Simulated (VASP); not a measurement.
Output of a VASP run:

### OSZICAR
```
       N       E                     dE             d eps       ncg     rms          rms(c)
DAV:   1     0.148169809740E+03    0.14817E+03   -0.10727E+04  2496   0.164E+03
DAV:   2    -0.163677647229E+02   -0.16454E+03   -0.15581E+03  2924   0.406E+02
DAV:   3    -0.243882980450E+02   -0.80205E+01   -0.78787E+01  3396   0.904E+01
DAV:   4    -0.247475766900E+02   -0.35928E+00   -0.35817E+00  3556   0.166E+01
DAV:   5    -0.247526502932E+02   -0.50736E-02   -0.50729E-02  3276   0.202E+00    0.247E+01
DAV:   6    -0.216335898604E+02    0.31191E+01   -0.15610E+01  3096   0.339E+01    0.105E+01
DAV:   7    -0.215701799421E+02    0.63410E-01   -0.10433E+00  3376   0.865E+00    0.720E+00
DAV:   8    -0.215498850727E+02    0.20295E-01   -0.19209E-01  2940   0.423E+00    0.114E+00
DAV:   9    -0.215439751364E+02    0.59099E-02   -0.47792E-02  3368   0.151E+00    0.499E-01
DAV:  10    -0.215437073778E+02    0.26776E-03   -0.33285E-03  2892   0.698E-01    0.196E-01
DAV:  11    -0.215436988371E+02    0.85407E-05   -0.24422E-04  2976   0.179E-01    0.341E-02
DAV:  12    -0.215436955537E+02    0.32834E-05   -0.60782E-06  3216   0.270E-02    0.161E-03
DAV:  13    -0.215436956866E+02   -0.13293E-06   -0.18153E-07  1688   0.497E-03
   1 F= -.20819815E+02 E0= -.20819475E+02  d E =-.208198E+02
```

OUTCAR:
```
------------------------ aborting loop because EDIFF is reached ----------------------------------------
  FORCE on cell =-STRESS in cart. coord.  units (eV):
  Direction    XX          YY          ZZ          XY          YZ          ZX
  --------------------------------------------------------------------------------------
  Total        0.7166666      0.7166666      0.7166666      0.0000000     -0.0000000      0.0000000
  in kB       49.5017335     49.5017335     49.5017335      0.0000000     -0.0000000      0.0000000
  external PRESSURE =      -0.4982665 kB  Pullay stress =      50.0000000 kB
  volume of cell :       23.20
      direct lattice vectors                 reciprocal lattice vectors
     0.000000000  2.263562309  2.263562309    -0.220890761  0.220890761  0.220890761
     2.263562309  0.000000000  2.263562309     0.220890761 -0.220890761  0.220890761
     2.263562309  2.263562309  0.000000000     0.220890761  0.220890761 -0.220890761
  FREE ENERGIE OF THE ION-ELECTRON SYSTEM (eV)
  ---------------------------------------------------
  free  energy   TOTEN  =       -21.5436956866 eV

  energy  without entropy=      -21.5426734878  energy(sigma->0) =      -21.54335495
  enthalpy is  TOTEN    =       -20.8198153513 eV   P V=        0.7238803353

 reached required accuracy - stopping structural energy minimisation
```
(Selected blocks of OUTCAR.)

### POSCAR
```
ZrN
1
    0.0000000000     2.2635623088     2.2635623088
    2.2635623088    -0.0000000000     2.2635623088
    2.2635623088     2.2635623088    -0.0000000000
Zr N
1 1
Direct
  0.0000000000   0.0000000000   0.0000000000
  0.5000000000   0.5000000000   0.5000000000
```

Reconstruct the remaining input files.

Several could match; the one computed here: the input of the run itself, PBEsol GGA, plane waves, VASP's PBE PAW potentials (set 64).

### KPOINTS
```
Automatic mesh
0
Gamma
14 14 14
0 0 0
```

**INCAR**
```
LMAXMIX=4
EDIFFG=-0.02
PREC=Accurate
LASPH=.TRUE.
NSW=40   # most ionic steps
ISIF=3   # ions, shape and volume
GGA=PS
LWAVE=.FALSE.
SIGMA=0.1   # width (eV)
IBRION=2   # conjugate gradients
ENCUT=620
PSTRESS=50   # kbar
ISMEAR=1
ALGO=Normal   # blocked Davidson
LCHARG=.FALSE.
LREAL=.FALSE.   # projection in real space or not
NELM=100
EDIFF=1E-6
SYSTEM=ZrN
```

POTCAR, in this order: Zr_sv N (PBE.64 set). Program: vasp_std.

The compound is ZrN in the rock salt structure. It was relaxed first under an external pressure of 5 GPa. The electron count is odd and the run is not spin-polarised, which forces a metal.
